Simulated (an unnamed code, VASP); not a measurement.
# WS2 (2H-WS2, 2 layers, AA): VASP beside the unnamed code, part 2 of 2

Wanted: the spread between two codes on one cell, functional and k mesh. Of the first pair: The structure shown is the start of the unnamed-code relaxation below; VASP solves that cell, so the two are compared at the walk's first step.

VASP 6.6.1 and the unnamed code.

So far: The starting structure; the unnamed code: relaxation, PBE with D3(BJ).

### 3. VASP: single point, PBE with D3(BJ), start cell, pair 1

Level of this step: PBE with D3(BJ), no spin polarisation; plane waves and PAW (S, W) (VASP).

The same cell, functional, mesh and smearing now go to VASP, with its own data sets.

Lines of VASP's logs that name or quote its potential files are left out.

Input file INCAR:

```
SYSTEM = WS2
PREC = Accurate
ENCUT = 520
EDIFF = 1E-06
NELM = 120
ISMEAR = -1
SIGMA = 0.05
LREAL = .FALSE.
ALGO = Normal
GGA = PE
IVDW = 12
NBANDS = 24
LASPH = .TRUE.
LORBIT = 11
LWAVE = .FALSE.
LCHARG = .FALSE.
ISIF = 2
LDIPOL = .TRUE.
IDIPOL = 3
DIPOL = 0.5 0.5 0.5
LVHAR = .TRUE.
GGA_COMPAT = .FALSE.
EFERMI = MIDGAP
NELMDL = -8
KPAR = 2
```

Input file POSCAR:

```
WS2
1.0
    3.1800000000      0.0000000000      0.0000000000
   -1.5900000000      2.7539610000      0.0000000000
    0.0000000000      0.0000000000     50.9512400000
S W
4 2
Direct
    0.3333333333      0.6666666667      0.4023454581
    0.3333333333      0.6666666667      0.4705600884
    0.3333333333      0.6666666667      0.5294399116
    0.3333333333      0.6666666667      0.5976545419
    0.0000000000      0.0000000000      0.4364527733
    0.0000000000      0.0000000000      0.5635472267
```

Input file KPOINTS:

```
Automatic mesh
0
Gamma
10 10 1
0 0 0
```

Potentials, in the order of the species: S and W (PBE family, release 64).

Command:

```sh
mpirun -np 2 vasp_std
```

Numbers of over 12 decimals in the logs are rounded to 6 here.

Log:

```text
[banner, memory and clock lines left out]
running    2 mpi-ranks, on    1 nodes
 distrk:  each k-point on    1 cores,    2 groups
 distr:  one band on    1 cores,    1 groups

 POSCAR found type information on POSCAR S W
 POSCAR found :  2 types and       6 ions
 LDA part: xc-table for (Slater+PW92), standard interpolation
|                                                                             |
|           W    W    AA    RRRRR   N    N  II  N    N   GGGG   !!!           |
|           W    W   A  A   R    R  NN   N  II  NN   N  G    G  !!!           |
|           W    W  A    A  R    R  N N  N  II  N N  N  G       !!!           |
|           W WW W  AAAAAA  RRRRR   N  N N  II  N  N N  G  GGG   !            |
|           WW  WW  A    A  R   R   N   NN  II  N   NN  G    G                |
|           W    W  A    A  R    R  N    N  II  N    N   GGGG   !!!           |
|                                                                             |
|     One of the lattice vectors is very long (>50 A), but AMIN is rather     |
|     large. This can spoil convergence since charge sloshing might occur     |
|     along the long lattice vector. If problems with convergence are         |
|     observed, try to decrease AMIN to a smaller value (e.g. 0.01).          |
|     Note: This warning only applies if the self-consistency cycle is        |
|     used.                                                                   |
|                                                                             |

 POSCAR, INCAR and KPOINTS ok, starting setup
 FFT: planning ... GRIDC
 FFT: planning ... GRID_SOFT
 FFT: planning ... GRID
 WAVECAR not read
 entering main loop
       N       E                     dE             d eps       ncg     rms          rms(c)
DAV:   1     0.287676876905E+03    0.28768E+03   -0.11976E+04   688   0.109E+03
DAV:   2    -0.492152351948E+01   -0.29260E+03   -0.28050E+03  1072   0.206E+02
DAV:   3    -0.484148499235E+02   -0.43493E+02   -0.43244E+02   864   0.940E+01
DAV:   4    -0.496313943735E+02   -0.12165E+01   -0.12119E+01   928   0.195E+01
DAV:   5    -0.496709734788E+02   -0.39579E-01   -0.39550E-01   952   0.328E+00
DAV:   6    -0.496719790876E+02   -0.10056E-02   -0.10053E-02   936   0.546E-01
DAV:   7    -0.496720316236E+02   -0.52536E-04   -0.52521E-04  1008   0.109E-01
DAV:   8    -0.496720334909E+02   -0.18674E-05   -0.18671E-05   824   0.165E-02    0.316E+01
DAV:   9    -0.470992060492E+02    0.25728E+01   -0.17637E+01   960   0.199E+01    0.148E+01
DAV:  10    -0.468070690694E+02    0.29214E+00   -0.10458E+01   928   0.172E+01    0.921E+00
DAV:  11    -0.462861679482E+02    0.52090E+00   -0.15235E+00   936   0.724E+00    0.141E+00
DAV:  12    -0.462865449009E+02   -0.37695E-03   -0.24697E-01   968   0.244E+00    0.612E-01
DAV:  13    -0.462814193851E+02    0.51255E-02   -0.29757E-02   944   0.102E+00    0.423E-01
DAV:  14    -0.462810277197E+02    0.39167E-03   -0.42698E-03   936   0.380E-01    0.105E-01
[...]
DAV:  21    -0.462809095757E+02   -0.96617E-04   -0.11479E-05   816   0.122E-02    0.210E-03
DAV:  22    -0.462809245580E+02   -0.14982E-04   -0.67524E-07   648   0.360E-03    0.297E-03
DAV:  23    -0.462809456265E+02   -0.21068E-04   -0.32355E-07   576   0.202E-03    0.131E-03
DAV:  24    -0.462809695592E+02   -0.23933E-04   -0.81468E-07   656   0.231E-03    0.679E-04
DAV:  25    -0.462809774872E+02   -0.79279E-05   -0.11890E-07   544   0.105E-03    0.471E-04
DAV:  26    -0.462809837168E+02   -0.62296E-05   -0.22697E-07   536   0.114E-03    0.272E-04
DAV:  27    -0.462809852689E+02   -0.15521E-05   -0.40239E-08   480   0.645E-04    0.291E-04
DAV:  28    -0.462809860115E+02   -0.74261E-06   -0.15638E-08   448   0.346E-04
   1 F= -.48351328E+02 E0= -.48351328E+02  d E =-.610868E-06
```

Parts of OUTCAR (step 3):

```text
ion  position               nearest neighbor table
   1  0.333  0.667  0.402-   5 2.53   5 2.53   5 2.53
   2  0.333  0.667  0.471-   5 2.53   5 2.53   5 2.53
   3  0.333  0.667  0.529-   6 2.53   6 2.53   6 2.53
   4  0.333  0.667  0.598-   6 2.53   6 2.53   6 2.53
   5  0.000  0.000  0.436-   2 2.53   2 2.53   1 2.53   1 2.53   2 2.53   1 2.53
   6  0.000  0.000  0.564-   3 2.53   3 2.53   4 2.53   4 2.53   3 2.53   4 2.53

  LATTYP: Found a hexagonal cell.
 ALAT       =     3.1800000000
 C/A-ratio  =    16.0224025157

 Subroutine GETGRP returns: Found 12 space group operations
 (whereof 12 operations were pure point group operations)

The static configuration has the point symmetry D_3h.

 Found     14 irreducible k-points:

   k-points           NKPTS =     14   k-points in BZ     NKDIM =     14   number of bands    NBANDS=     24

   dimension x,y,z NGX =    24 NGY =   24 NGZ =  384
   dimension x,y,z NGXF=    48 NGYF=   48 NGZF=  768

   ENCUT  =  520.0 eV  38.22 Ry    6.18 a.u.   5.91  5.91 94.74*2*pi/ulx,y,z

   NELECT =      36.0000    total number of electrons

 k-points in reciprocal lattice and weights: Automatic mesh
   0.00000000  0.00000000  0.00000000       0.010
   0.10000000  0.00000000  0.00000000       0.060
   0.20000000  0.00000000  0.00000000       0.060
   0.30000000  0.00000000  0.00000000       0.060
   0.40000000  0.00000000  0.00000000       0.060
   0.50000000  0.00000000  0.00000000       0.030
   0.10000000  0.10000000  0.00000000       0.060
   0.20000000  0.10000000  0.00000000       0.120
   0.30000000  0.10000000  0.00000000       0.120
[...]
0.40000000  0.20000000  0.00000000       0.060
   0.30000000  0.30000000  0.00000000       0.060

 dipolmoment           0.000000      0.000000     -0.000000 electrons x Angstroem

 average (electrostatic) potential at core
       1 -94.2976       2 -94.3018       3 -94.3018       4 -94.2976       5 -48.8910
       6 -48.8910

 E-fermi :  -2.2449

 k-point     1 :       0.0000    0.0000    0.0000
  band No.  band energies     occupation
    ...
     14      -3.8053      2.00000
     15      -3.7605      2.00000
     16      -3.7605      2.00000
     17      -3.7379      2.00000
     18      -2.9318      2.00000
     19      -0.4318      0.00000
     20      -0.4318      0.00000
     21      -0.2721      0.00000
     22      -0.2721      0.00000
     23      -0.1398      0.00000
    ...

 k-point     2 :       0.1000    0.0000    0.0000
  band No.  band energies     occupation
    ...
     14      -4.0536      2.00000
     15      -4.0075      2.00000
     16      -3.8587      2.00000
     17      -3.6885      2.00000
     18      -2.9987      2.00000
     19      -0.8691      0.00000
     20      -0.6017      0.00000
     21      -0.5289      0.00000
     22      -0.3771      0.00000
     23      -0.3114      0.00000
    ...

 k-point     3 :       0.2000    0.0000    0.0000
  band No.  band energies     occupation
    ...
     14      -4.3307      2.00000
     15      -4.2914      2.00000
     16      -4.2090      2.00000
     17      -3.8079      2.00000
     18      -3.3951      2.00000
     19      -1.3997      0.00000
     20      -0.9380      0.00000
     21      -0.6897      0.00000
     22      -0.5556      0.00000
     23      -0.3057      0.00000
    ...

 Edisp (eV)   -2.07034

  Total      -7.65775    -7.65775   -17.65849     0.00000    -0.00000     0.00000
  in kB     -27.49618   -27.49618   -63.40515     0.00000    -0.00000     0.00000
  external pressure =      -39.47 kB  Pullay stress =        0.00 kB

  energy-cutoff  :      520.00
  volume of cell :      446.21
      direct lattice vectors                 reciprocal lattice vectors
     3.180000000  0.000000000  0.000000000     0.314465409  0.181556674  0.000000000
    -1.590000000  2.753961000  0.000000000     0.000000000  0.363113348  0.000000000
     0.000000000  0.000000000 50.951240000     0.000000000  0.000000000  0.019626608

 POSITION                                       TOTAL-FORCE (eV/Angst)
 -----------------------------------------------------------------------------------
     -0.00000      1.83597     20.50000        -0.000000     -0.000000      2.763047
     -0.00000      1.83597     23.97562        -0.000000     -0.000000     -3.164149
     -0.00000      1.83597     26.97562        -0.000000     -0.000000      3.164149
     -0.00000      1.83597     30.45124         0.000000     -0.000000     -2.763047
      0.00000      0.00000     22.23781         0.000000     -0.000000     -0.060894
      0.00000      0.00000     28.71343         0.000000      0.000000      0.060894
 -----------------------------------------------------------------------------------
    total drift:                                0.000000     -0.000001     -0.000000

  FREE ENERGIE OF THE ION-ELECTRON SYSTEM (eV)
  ---------------------------------------------------
  free  energy   TOTEN  =       -48.3513284287 eV

  energy  without entropy=      -48.3513278178  energy(sigma->0) =      -48.35132812

 vacuum level on the upper side and lower side of the slab         2.719         2.719

 total charge
# of ion       s       p       d       tot
------------------------------------------
    1        1.365   2.285   0.000   3.649
    2        1.371   2.286   0.000   3.658
    3        1.371   2.286   0.000   3.658
    4        1.365   2.285   0.000   3.649
    5        0.510   0.590   3.984   5.084
    6        0.510   0.590   3.984   5.084
--------------------------------------------------
tot          6.493  10.321   7.968  24.781

[... 3 further parts left out ...]
```

### 4. Differences

Known differences besides the potentials themselves: the unnamed code cuts the interaction across the vacuum, VASP repeats the sheet with a dipole correction (LDIPOL); the data sets hold 52 valence electrons in the unnamed code (on its default PAW (the set named soft_2) files) and 36 in VASP; the cutoff is 420 eV in the unnamed code and 520 eV in VASP. Total energies have different zeros and are not compared.

Forces (eV/Å; atoms numbered as in POSCAR):

| atom | unnamed code x, y, z | VASP x, y, z |
| --- | --- | --- |
| S1 | 0.000, 0.000, 2.675 | 0.000, 0.000, 2.763 |
| S2 | 0.000, 0.000, -3.076 | 0.000, 0.000, -3.164 |
| S3 | 0.000, 0.000, 3.076 | 0.000, 0.000, 3.164 |
| S4 | 0.000, 0.000, -2.675 | 0.000, 0.000, -2.763 |
| W5 | 0.000, 0.000, -0.060 | 0.000, 0.000, -0.061 |
| W6 | 0.000, 0.000, 0.060 | 0.000, 0.000, 0.061 |

The forces differ by 41 meV/Å r.m.s., which is 3.0 % of the r.m.s. force of 1.400 eV/Å (both taken over all components). Where the cell holds vacuum, a pressure given here is an average over it and none of the material.

### 5. The unnamed code: relaxation, PBE with D3(BJ)

This run makes the geometry at which the two programs are then compared.

The structure compared here is the end of the unnamed-code relaxation.

This is the run of step 2 again, met here at its other cell.

### 6. VASP: single point, PBE with D3(BJ), relaxed cell, pair 2

The same cell, functional, mesh and smearing now go to VASP, with its own data sets.

INCAR is that of step 3.

Input file POSCAR:

```
WS2
1.0
    3.1570459189      0.0000000000      0.0000000000
   -1.5785229595      2.7340819667      0.0000000000
    0.0000000000      0.0000000000     50.9512404664
S W
4 2
Direct
    0.3333333333      0.6666666667      0.4036064244
    0.3333333333      0.6666666667      0.4654639007
    0.3333333333      0.6666666667      0.5345360993
    0.3333333333      0.6666666667      0.5963935756
    0.0000000000      0.0000000000      0.4345502496
    0.0000000000      0.0000000000      0.5654497504
```

KPOINTS is that of step 3.

Command:

```sh
mpirun -np 2 vasp_std
```

Log:

```text
[banner, memory and clock lines left out]
running    2 mpi-ranks, on    1 nodes
[...]
LDA part: xc-table for (Slater+PW92), standard interpolation
 [... a notice as in an earlier step ...]

 POSCAR, INCAR and KPOINTS ok, starting setup
[...]
entering main loop
       N       E                     dE             d eps       ncg     rms          rms(c)
DAV:   1     0.302781534683E+03    0.30278E+03   -0.11959E+04   704   0.109E+03
DAV:   2    -0.445838908398E+01   -0.30724E+03   -0.29463E+03  1080   0.211E+02
DAV:   3    -0.490681524478E+02   -0.44610E+02   -0.44384E+02   864   0.964E+01
DAV:   4    -0.502331908714E+02   -0.11650E+01   -0.11601E+01   936   0.194E+01
[...]
DAV:  29    -0.473916863390E+02   -0.18784E-05   -0.12720E-07   400   0.193E-03    0.159E-03
DAV:  30    -0.473916875537E+02   -0.12147E-05   -0.56225E-08   400   0.126E-03    0.577E-04
DAV:  31    -0.473916884675E+02   -0.91383E-06   -0.26326E-08   424   0.646E-04
   1 F= -.49491762E+02 E0= -.49491762E+02  d E =-.446445E-08
```

OUTCAR, selected parts (step 6):

```text
 Edisp (eV)   -2.10007

  Total      -0.48519    -0.48519    -0.41777     0.00000     0.00000     0.00000
  in kB      -1.76757    -1.76757    -1.52195     0.00000     0.00000     0.00000
  external pressure =       -1.69 kB  Pullay stress =        0.00 kB

 POSITION                                       TOTAL-FORCE (eV/Angst)
 -----------------------------------------------------------------------------------
     -0.00000      1.82272     20.56425         0.000000     -0.000000      0.055760
     -0.00000      1.82272     23.71596        -0.000000      0.000000     -0.060095
     -0.00000      1.82272     27.23528        -0.000000      0.000000      0.060095
     -0.00000      1.82272     30.38699         0.000000     -0.000000     -0.055760
      0.00000      0.00000     22.14087         0.000000     -0.000000      0.004405
      0.00000      0.00000     28.81037         0.000000     -0.000000     -0.004405
 -----------------------------------------------------------------------------------
    total drift:                                0.000000     -0.000000     -0.000000

  FREE ENERGIE OF THE ION-ELECTRON SYSTEM (eV)
  ---------------------------------------------------
  free  energy   TOTEN  =       -49.4917616438 eV

  energy  without entropy=      -49.4917616394  energy(sigma->0) =      -49.49176164

[... 1 part as in an earlier step ...]

[... 2 further parts left out ...]
[key lines of the parts left out:]
E-fermi :  -1.9174
```

### 7. Differences

What differs besides the data sets and the points named for the pairs above, as far as they apply: the data sets hold 52 valence electrons in the unnamed code (on its default PAW (the set named soft_2) files) and 36 in VASP. Total energies have different zeros and are not compared.

Both answers:

| quantity | unnamed code | VASP | difference |
| --- | --- | --- | --- |
| gap on the k mesh (eV) | 1.742 | 1.758 | -0.016 |

Forces (eV/Å; atoms numbered as in POSCAR):

| atom | unnamed code x, y, z | VASP x, y, z |
| --- | --- | --- |
| S1 | 0.000, 0.000, -0.002 | 0.000, 0.000, 0.056 |
| S2 | 0.000, 0.000, -0.003 | 0.000, 0.000, -0.060 |
| S3 | 0.000, 0.000, 0.003 | 0.000, 0.000, 0.060 |
| S4 | 0.000, 0.000, 0.002 | 0.000, 0.000, -0.056 |
| W5 | 0.000, 0.000, 0.005 | 0.000, 0.000, 0.004 |
| W6 | 0.000, 0.000, -0.005 | 0.000, 0.000, -0.004 |

The forces differ by 27 meV/Å r.m.s., where the r.m.s. force is 0.002 eV/Å in the unnamed code and 0.027 eV/Å in VASP: the atoms lie near their places of rest in the unnamed code, so a percentage would say little (all taken over all components). A gap on the mesh is an upper bound, since the band edges may lie between its points; neither run holds spin-orbit coupling, which can move the band edges of a compound of W. Where the cell holds vacuum, a pressure given here is an average over it and none of the material.

### 8. Outcome

```yaml
r_m_s_force_difference_single_point_pbe_with_d3_bj_start_cell_pair_1: 3.0 % of the r.m.s. force
r_m_s_force_difference_single_point_pbe_with_d3_bj_relaxed_cell_pair_2: 27 meV/Å
```

What this shows: The r.m.s. force difference is 27 meV/Å (single point, PBE with D3(BJ), relaxed cell, pair 2), beyond the 12 meV/Å picked in this series as the mark of a large difference. The data sets hold unlike numbers of valence electrons (52 in the unnamed code and 36 in VASP), so part of the differences may come from the potentials. What causes the difference of the single point, PBE with D3(BJ), relaxed cell, pair 2 pair stays open here. How closely two codes agree says nothing of how well the functional describes the real material.

[Lines on the potential files, build, host, timing and source positions are cut from VASP's logs without a mark.]

[Logs are printed without paths, hosts, clocks, repeated set-up lines and the standing remarks that a program may print on its own settings, such as how far it seeks lower states.]

[Hosts, paths, dates, database ids (printed as entryN), source tags and the programs' standing remarks are cut or masked in the printed files.]

[VASP runs that did not converge can be left out without a line of their own.]
